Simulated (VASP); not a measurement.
All values below come from r2SCAN meta-GGA, VASP's PBE PAW potentials (set 64) (plane waves; VASP).

VASP ran on this input.

**POSCAR**
```
Be
1
    2.0897680000     0.0000000000     0.0000000000
    0.0000000000     2.0897680000     0.0000000000
    0.0000000000     0.0000000000     2.0897680000
Be
1
Direct
  0.0000000000   0.0000000000   0.0000000000
```

**KPOINTS**
```
K-points
0
G
  16 16 16
```

INCAR:
```
# general
SYSTEM  = Be
PREC    = Accurate
ENCUT   = 400
LREAL   = .False.
LASPH   = .True.

# electronic loop
EDIFF   = 1E-6
NELM    = 100
ALGO    = Normal
LMIXTAU = .True.

# smearing
ISMEAR  = 1
SIGMA   = 0.1

# functional
METAGGA = R2SCAN

# ions
IBRION  = 2
NSW     = 60
ISIF    = 3
EDIFFG  = -0.01

# output
LWAVE   = .False.
LCHARG  = .False.
```

POTCAR, in this order: Be (PBE.64 set). Program: vasp_std.

The run wrote:

### OSZICAR
```
       N       E                     dE             d eps       ncg     rms          rms(c)
DAV:   1    -0.231443833059E+01   -0.23144E+01   -0.90812E+02  1745   0.261E+02
DAV:   2    -0.342173738506E+01   -0.11073E+01   -0.10298E+01  2365   0.288E+01
DAV:   3    -0.342595804458E+01   -0.42207E-02   -0.42142E-02  1880   0.152E+00
DAV:   4    -0.342595982601E+01   -0.17814E-05   -0.17810E-05  2475   0.342E-02
DAV:   5    -0.342595982579E+01    0.21833E-09   -0.32959E-09  1880   0.243E-04    0.662E-01
DAV:   6    -0.322819879905E+01    0.19776E+00   -0.70357E-02  1815   0.187E+00    0.390E-01
DAV:   7    -0.324775625258E+01   -0.19557E-01   -0.10723E-02  1790   0.795E-01    0.246E-01
DAV:   8    -0.324671695136E+01    0.10393E-02   -0.48127E-03  1800   0.472E-01    0.447E-02
DAV:   9    -0.324671333712E+01    0.36142E-05   -0.69326E-04  1800   0.187E-01    0.972E-03
DAV:  10    -0.324678282318E+01   -0.69486E-04   -0.78074E-05  1985   0.759E-02    0.411E-03
DAV:  11    -0.324673914850E+01    0.43675E-04   -0.20624E-05  2015   0.293E-02    0.595E-04
DAV:  12    -0.324674024315E+01   -0.10946E-05   -0.19109E-07  1260   0.466E-03    0.248E-04
DAV:  13    -0.324673966625E+01    0.57690E-06   -0.10020E-07   910   0.269E-03
   1 F= -.32467397E+01 E0= -.32467009E+01  d E =-.324674E+01
       N       E                     dE             d eps       ncg     rms          rms(c)
DAV:   1    -0.327836652394E+01   -0.31626E-01   -0.90277E-02  1770   0.269E+00    0.134E-01
DAV:   2    -0.328076009042E+01   -0.23936E-02   -0.27094E-03  1920   0.380E-01    0.101E-01
DAV:   3    -0.326697187277E+01    0.13788E-01   -0.90911E-03  1930   0.679E-01    0.880E-02
DAV:   4    -0.327963365135E+01   -0.12662E-01   -0.73163E-03  1945   0.610E-01    0.125E-02
DAV:   5    -0.327964005621E+01   -0.64049E-05   -0.10202E-05  1965   0.302E-02    0.227E-03
DAV:   6    -0.327964042551E+01   -0.36929E-06   -0.14112E-06  1825   0.988E-03
   2 F= -.32796404E+01 E0= -.32795474E+01  d E =-.329008E-01
       N       E                     dE             d eps       ncg     rms          rms(c)
DAV:   1    -0.328141284422E+01   -0.17728E-02   -0.11086E-02  1775   0.937E-01    0.460E-02
DAV:   2    -0.328158451935E+01   -0.17168E-03   -0.30907E-04  1940   0.127E-01    0.345E-02
DAV:   3    -0.328177397653E+01   -0.18946E-03   -0.92793E-04  1900   0.206E-01    0.314E-02
DAV:   4    -0.328146385431E+01    0.31012E-03   -0.72106E-04  1910   0.184E-01    0.116E-03
DAV:   5    -0.328146288966E+01    0.96465E-06   -0.14189E-06  1810   0.857E-03
   3 F= -.32814629E+01 E0= -.32814192E+01  d E =-.347232E-01
       N       E                     dE             d eps       ncg     rms          rms(c)
DAV:   1    -0.328148491719E+01   -0.21063E-04   -0.82693E-05  1780   0.813E-02    0.386E-03
DAV:   2    -0.328148669495E+01   -0.17778E-05   -0.26760E-06  1930   0.110E-02    0.297E-03
DAV:   3    -0.328150755392E+01   -0.20859E-04   -0.10917E-05  1870   0.206E-02    0.367E-03
DAV:   4    -0.328148744050E+01    0.20113E-04   -0.87323E-06  1845   0.182E-02    0.151E-04
DAV:   5    -0.328148737018E+01    0.70328E-07   -0.26514E-08   850   0.153E-03
   4 F= -.32814874E+01 E0= -.32814412E+01  d E =-.347477E-01
```

**OUTCAR**
```
------------------------ aborting loop because EDIFF is reached ----------------------------------------
  FORCE on cell =-STRESS in cart. coord.  units (eV):
  Direction    XX          YY          ZZ          XY          YZ          ZX
  --------------------------------------------------------------------------------------
  Total       -0.0024218     -0.0024218     -0.0024218      0.0000000      0.0000000     -0.0000000
  in kB       -0.3785740     -0.3785740     -0.3785740      0.0000000      0.0000000     -0.0000000
  external PRESSURE =      -0.3785740 kB  Pullay stress =       0.0000000 kB
  volume of cell :       10.25
      direct lattice vectors                 reciprocal lattice vectors
     2.172193797  0.000000000  0.000000000     0.460364081  0.000000000  0.000000000
    -0.000000000  2.172193797  0.000000000    -0.000000000  0.460364081 -0.000000000
    -0.000000000  0.000000000  2.172193797     0.000000000 -0.000000000  0.460364081
 POSITION                                       TOTAL-FORCE (eV/Angst)
 -----------------------------------------------------------------------------------
      0.00000      0.00000      0.00000         0.000000      0.000000      0.000000
 -----------------------------------------------------------------------------------
    total drift:                               -0.000000     -0.000000     -0.000000
  FREE ENERGIE OF THE ION-ELECTRON SYSTEM (eV)
  ---------------------------------------------------
  free  energy   TOTEN  =        -3.2814873702 eV

  energy  without entropy=       -3.2813487382  energy(sigma->0) =       -3.28144116

 reached required accuracy - stopping structural energy minimisation
```
(Selected blocks of OUTCAR.)

CONTCAR:
```
Be
   1.00000000000000
     2.1721937969285334    0.0000000000000000    0.0000000000000000
    -0.0000000000000000    2.1721937969285334    0.0000000000000000
    -0.0000000000000000    0.0000000000000000    2.1721937969285334
  Be
     1
Direct
     0.0000000000000000    0.0000000000000000    0.0000000000000000
```

**OUTCAR**
```
 val. band max:        4.8165544514   @ k =   0.4375   0.1875   0.1250

 cond. band min:       4.8805704957   @ k =   0.4375   0.3750   0.2500


 Fermi energy:         4.8504521881

 k-point     1 :       0.0000    0.0000    0.0000
  band No.  band energies     occupation
      1      -5.6494      2.00000
      2      19.6358      0.00000
      3      19.6358      0.00000
      4      19.6358      0.00000
      5      25.1155      0.00000

 k-point     2 :       0.0625    0.0000    0.0000
  band No.  band energies     occupation
      1      -5.5440      2.00000
      2      18.1129      0.00000
      3      19.7405      0.00000
      4      19.7405      0.00000
      5      25.2422      0.00000

 k-point     3 :       0.1250    0.0000    0.0000
  band No.  band energies     occupation
      1      -5.2284      2.00000
      2      15.4425      0.00000
      3      20.0505      0.00000
      4      20.0505      0.00000
      5      25.6211      0.00000

 k-point     4 :       0.1875    0.0000    0.0000
  band No.  band energies     occupation
      1      -4.7047      2.00000
      2      12.7108      0.00000
      3      20.5525      0.00000
      4      20.5525      0.00000
      5      26.2481      0.00000

 k-point     5 :       0.2500    0.0000    0.0000
  band No.  band energies     occupation
      1      -3.9774      2.00000
      2      10.1179      0.00000
      3      21.2191      0.00000
      4      21.2191      0.00000
      5      27.1139      0.00000

 k-point     6 :       0.3125    0.0000    0.0000
  band No.  band energies     occupation
      1      -3.0570      2.00000
      2       7.7265      0.00000
      3      21.9978      0.00000
      4      21.9978      0.00000
      5      28.1976      0.00000

 k-point     7 :       0.3750    0.0000    0.0000
  band No.  band energies     occupation
      1      -1.9722      2.00000
      2       5.5838     -0.00000
      3      22.7903      0.00000
...
```

Energy and stress use the plane-wave basis of the starting cell. This crystal is a metal: the "val. band max" and "cond. band min" are only the levels on the k-mesh just below and above the Fermi energy, not the edges of a gap.

The structure was generated: Be was put into the simple-cubic type (Pm-3m), which need not be its known phase. This run relaxes it. Symmetry was kept, so distortions that lower it aren't found.
